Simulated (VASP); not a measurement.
Given:

```
CELL_PARAMETERS angstrom
      0.00000     2.83568     2.83568
      2.83568     0.00000     2.83568
      2.83568     2.83568     0.00000
ATOMIC_POSITIONS crystal
  Na 0.25000 0.25000 0.25000
  Na 0.75000 0.75000 0.75000
  S  0.00000 0.00000 0.00000
```

Calculation: PBEsol GGA, VASP's PBE PAW potentials (set 64) (plane waves; VASP 6.6.1). Settings: 500 eV cut-off, 7×7×7 Γ-centred mesh, Gaussian smearing of 0.050 eV, potentials Na_pv S.

Energy and stress use the plane-wave basis of the starting cell.

**Question.** The ions, cell shape and volume at an external pressure of 45.0 GPa are relaxed. Which structure does the run end with?

**Answer.** 
```
CELL_PARAMETERS angstrom
      0.00000     2.74890     2.74890
      2.74890     0.00000     2.74890
      2.74890     2.74890     0.00000
ATOMIC_POSITIONS crystal
  Na 0.25000 0.25000 0.25000
  Na 0.75000 0.75000 0.75000
  S  0.00000 0.00000 0.00000
```
Space group Fm-3m (225), at a tolerance of 0.03 Å.

**Question.** How do energy and volume change from the first to the last step?

**Answer.** The energy (σ→0) changes by +311.6 meV/atom and the volume by -8.9 %, in 4 ionic steps.

```tsv
step	E(σ→0) (eV)	max force (eV/Å)	pressure (GPa)	volume (Å³)
1	-8.8722	0.000	29.83	45.60
2	-6.2084	0.000	72.93	36.75
3	-7.9651	0.000	44.51	41.64
4	-7.9373	0.000	44.94	41.54
```

The compound is Na2S in the antifluorite structure. This run relaxes it under an external pressure of 45 GPa. Symmetry was kept, so distortions that lower it aren't found. Real Na2S turns into denser phases well below this pressure, so the result is antifluorite under compression, not the stable phase at 45 GPa.
